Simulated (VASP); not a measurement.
# BaAl3 (Pm-3m) in VASP: vibrations by perturbation theory with PBEsol

Aim: the vibrations by perturbation theory of BaAl3 with PBEsol.

Everything below comes from runs of VASP 6.6.1. Logs are shortened: lines on timing, memory, paths and dates and some standing lists are left out, and cuts for length are marked.

### 1 The cell of the first run

It takes space group Pm-3m (No. 221, cubic). Conventional cell: a = 4.606 Å, b = 4.606 Å, c = 4.606 Å, α = 90.00°, β = 90.00°, γ = 90.00°. Within 4.3 Å of Ba (site symmetry m-3m) lie 12 Al at 3.26 Å. Within 4.3 Å of Al (site symmetry 4/mmm) lie 4 Ba at 3.26 Å and 8 Al at 3.26 Å.

### 2 Vibrations by perturbation theory, PBEsol

File INCAR:

```
ALGO     = Fast           # electronic algorithm
EDIFF    = 1E-8           # SCF threshold, eV
ENCUT    = 520            # plane-wave cutoff, eV
GGA      = PS             # functional
IBRION   = 8              # ionic algorithm
ISIF     = 2              # what is computed and relaxed
ISMEAR   = -1             # smearing method
LASPH    = True           # aspherical terms in the spheres
LCHARG   = False          # write CHGCAR
LREAL    = False          # projectors in reciprocal space
LWAVE    = False          # write WAVECAR
NBANDS   = 18             # bands
NELM     = 60             # most SCF steps
NSW      = 1              # ionic steps
PREC     = Accurate       # precision mode
SIGMA    = 0.1            # smearing width, eV
```

File KPOINTS:

```
k-points
0
Gamma
  8 8 8
```

File POSCAR:

```
BaAl3
1.0
    4.6056243419      0.0000000000      0.0000000000
    0.0000000000      4.6056243419      0.0000000000
    0.0000000000      0.0000000000      4.6056243419
Ba Al
1 3
Direct
    0.0000000000      0.0000000000      0.0000000000
    0.0000000000      0.5000000000      0.5000000000
    0.5000000000      0.0000000000      0.5000000000
    0.5000000000      0.5000000000      0.0000000000
```

Potentials or basis: VASP PAW PBE potentials, release 64 (Ba_sv, Al).

Run with:

```console
> cat potpaw_PBE.64/Ba_sv/POTCAR potpaw_PBE.64/Al/POTCAR > POTCAR
> mpirun -np 1 vasp_std > vasp.out
```

OUTCAR:

```text
EDIFF = 1E-8
   ENCUT = 520
   GGA = PS
   IBRION = 8
   ISIF = 2
   ISMEAR = -1
   LASPH = True
   LREAL = False
   NELM = 60
   NSW = 1
   PREC = Accurate

 ion  position               nearest neighbor table
   1  0.000  0.000  0.000-   2 3.26   3 3.26   4 3.26   2 3.26   3 3.26   2 3.26   4 3.26   2 3.26
                             3 3.26   4 3.26   3 3.26   4 3.26
   2  0.000  0.500  0.500-   1 3.26   3 3.26   4 3.26   1 3.26   4 3.26   1 3.26   3 3.26   1 3.26
                             3 3.26   4 3.26   4 3.26   3 3.26
   3  0.500  0.000  0.500-   1 3.26   2 3.26   4 3.26   1 3.26   4 3.26   2 3.26   4 3.26   4 3.26
                             1 3.26   2 3.26   1 3.26   2 3.26
   4  0.500  0.500  0.000-   1 3.26   2 3.26   3 3.26   2 3.26   3 3.26   1 3.26   3 3.26   3 3.26
                             1 3.26   2 3.26   2 3.26   1 3.26

  LATTYP: Found a simple cubic cell.
 ALAT       =     4.6056243419

  Lattice vectors:

 A1 = (   4.6056243419,   0.0000000000,   0.0000000000)
 A2 = (   0.0000000000,   4.6056243419,   0.0000000000)
 A3 = (   0.0000000000,   0.0000000000,   4.6056243419)

Analysis of symmetry for initial positions (statically):
=====================================================================
 Subroutine PRICEL returns:
 Original cell was already a primitive cell.

 Routine SETGRP: Setting up the symmetry group for a
 simple cubic supercell.

 Subroutine GETGRP returns: Found 48 space group operations
 (whereof 48 operations were pure point group operations)
 out of a pool of 48 trial point group operations.

The static configuration has the point symmetry O_h .

Analysis of symmetry for dynamics (positions and initial velocities):
=====================================================================
 Subroutine PRICEL returns:
 Original cell was already a primitive cell.

[... 713 lines left out ...]
------------------------ aborting loop because EDIFF is reached ----------------------------------------

[... ionic steps 5 to 6 ...]

--------------------------------------- Ionic step        7  -------------------------------------------

------------------------ aborting loop because EDIFF is reached ----------------------------------------

--------------------------------------- Ionic step        8  -------------------------------------------

 Free energy of the ion-electron system (eV)
  ---------------------------------------------------
  ---------------------------------------------------
  free energy    TOTEN  =        -0.00750048 eV

  energy without entropy =       -0.00750048

------------------------ aborting loop because EDIFF is reached ----------------------------------------

 INTERNAL STRAIN TENSOR  FOR ION    2  DIRECTION 2   (eV/Angst):
 -----------------------------------------------------------------------------
     0.00725  0.00000  0.00000
     0.00000 -0.00000  0.00000
     0.00000  0.00000 -0.00217

 INTERNAL STRAIN TENSOR FOR ION    4 for displacements in x,y,z  (eV/Angst):
          X           Y           Z          XY          YZ          ZX
  --------------------------------------------------------------------------------
  x     0.00000     0.00000     0.00000     0.00000     0.00000     0.00000
  y     0.00000     0.00000     0.00000     0.00000     0.00000     0.00000
  z     0.00000     0.00000     0.00000     0.00000     0.00000     0.00000

 SECOND DERIVATIVES (NOT SYMMETRIZED)
 ------------------------------------
               1X          1Y          1Z          2X          2Y          2Z          3X          3Y          3Z          4X          4Y          4Z
  1X    -6.818888    0.000000   -0.000000    0.364402    0.000000   -0.000000    3.227243    0.000000    0.000000    3.227243   -0.000000    0.000000
  1Y    -0.000000   -6.818888   -0.000000   -0.000000    3.227243    0.000000   -0.000000    0.364402   -0.000000    0.000000    3.227243    0.000000
  1Z    -0.000000    0.000000   -6.818888    0.000000    0.000000    3.227243   -0.000000    0.000000    3.227243   -0.000000   -0.000000    0.364402
  2X     0.360588    0.000000    0.000000    0.307330   -0.000000   -0.000000   -0.333959   -0.000000    0.000000   -0.333959    0.000000    0.000000
  2Y     0.000000    3.227659    0.000000    0.000000   -2.762551    0.000000    0.000000   -0.335411    0.000000    0.000000   -0.129697    0.000000
  2Z     0.000000    0.000000    3.227659    0.000000    0.000000   -2.762551    0.000000    0.000000   -0.129697    0.000000    0.000000   -0.335411
  3X     3.227659    0.000000    0.000000   -0.335411    0.000000    0.000000   -2.762551    0.000000    0.000000   -0.129697    0.000000    0.000000
  3Y     0.000000    0.360588    0.000000   -0.000000   -0.333959   -0.000000   -0.000000    0.307330   -0.000000    0.000000   -0.333959   -0.000000
  3Z     0.000000    0.000000    3.227659    0.000000    0.000000   -0.129697    0.000000    0.000000   -2.762551    0.000000    0.000000   -0.335411
  4X     3.227659    0.000000    0.000000   -0.335411    0.000000    0.000000   -0.129697    0.000000    0.000000   -2.762551    0.000000    0.000000
  4Y     0.000000    3.227659    0.000000    0.000000   -0.129697    0.000000    0.000000   -0.335411    0.000000    0.000000   -2.762551    0.000000
  4Z     0.000000    0.000000    0.360588   -0.000000    0.000000   -0.333959   -0.000000    0.000000   -0.333959   -0.000000   -0.000000    0.307330

 Eigenvectors and eigenvalues of the dynamical matrix
 ----------------------------------------------------

   1 f  =    6.264824 THz    39.363049 2PiTHz  208.972029 cm-1    25.909218 meV
             X         Y         Z           dx          dy          dz
      0.000000  0.000000  0.000000    -0.560075   -0.028641   -0.000000
      0.000000  2.302812  2.302812     0.103079    0.029666    0.000000
      2.302812  0.000000  2.302812     0.580122    0.005271   -0.000000
      2.302812  2.302812  0.000000     0.580122    0.029666    0.000000
[... 71 lines left out ...]
  12 f/i=    1.922938 THz    12.082176 2PiTHz   64.142308 cm-1     7.952629 meV
             X         Y         Z           dx          dy          dz
      0.000000  0.000000  0.000000     0.000466    0.000638   -0.237246
      0.000000  2.302812  2.302812    -0.001828    0.000531   -0.197197
      2.302812  0.000000  2.302812     0.000387   -0.002504   -0.197197
      2.302812  2.302812  0.000000     0.000387    0.000531    0.930554

--------------------------------------------------------------------------------------------------------

 ELASTIC MODULI CONTR FROM IONIC RELAXATION (kBar)
 Direction    XX          YY          ZZ          XY          YZ          ZX
 --------------------------------------------------------------------------------
 XX           0.0000      0.0000      0.0000      0.0000      0.0000      0.0000
 YY           0.0000      0.0000      0.0000      0.0000      0.0000      0.0000
 ZZ           0.0000      0.0000      0.0000      0.0000      0.0000      0.0000
 XY           0.0000      0.0000      0.0000      0.0000      0.0000      0.0000
 YZ           0.0000      0.0000      0.0000      0.0000      0.0000      0.0000
 ZX           0.0000      0.0000      0.0000      0.0000      0.0000      0.0000
 --------------------------------------------------------------------------------
```

OSZICAR:

```text
N       E                     dE             d eps       ncg     rms          rms(c)
DAV:   1     0.670775670641E+02    0.67078E+02   -0.70705E+03  1260   0.855E+02
DAV:   2    -0.921387635794E+01   -0.76291E+02   -0.72653E+02  1662   0.140E+02
DAV:   3    -0.141327483063E+02   -0.49189E+01   -0.48608E+01  1740   0.344E+01
[... 57 lines left out ...]
RMM:   4    -0.748471279464E-02   -0.58052E-04   -0.21777E-05  8272   0.151E-02    0.658E-03
RMM:   5    -0.750101218965E-02   -0.16299E-04   -0.18961E-06  8528   0.542E-03    0.121E-03
RMM:   6    -0.750082681234E-02    0.18538E-06   -0.20774E-07  8934   0.140E-03    0.323E-04
RMM:   7    -0.750034851736E-02    0.47829E-06    0.13883E-07  9114   0.436E-04    0.103E-04
RMM:   8    -0.750047821280E-02   -0.12970E-06    0.73327E-09  9604   0.125E-04    0.223E-05
RMM:   9    -0.750048099503E-02   -0.27822E-08   -0.79734E-09  9580   0.437E-05    0.459E-06
 Linear response finished
```

Wall time 17 min (1 thread of Intel Xeon Platinum 8259CL at 2.50GHz (Skylake/Cascade Lake), shared host); peak memory 0.71 GiB.

What came out:

```
Highest phonon frequency at Γ : 209 cm⁻¹
Most unstable mode            : 64i cm⁻¹
```

Phonon frequencies in cm⁻¹ (negative: imaginary):
| q point | frequencies |
| --- | --- |
| (0.000, 0.000, 0.000) | -64 -64 -64 0 0 0 163 163 163 209 209 209 |

Caveat: some modes are imaginary; spin-orbit coupling is left out, which moves the levels of the heavy elements.
